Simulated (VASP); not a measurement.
All values below come from r2SCAN meta-GGA, VASP's PBE PAW potentials (set 64) (plane waves; VASP).

Gaps are without spin-orbit coupling.

```
Item                                                   Value
---------------------------------------------  -------------
volume per atom                                10.32 Å³/atom
band gap (over mesh and band path)                   2.40 eV
smallest direct gap (over mesh and band path)        3.56 eV
```

Question: Which relaxed crystal gives these values?
(A) B, R-3m (166)
(B) GaSb, P6_3mc (186)
(C) LiMgBN2, I-4m2 (119)
(D) SiC (6H polytype), P6_3mc (186)

Answer: D, SiC (6H polytype), P6_3mc (186)
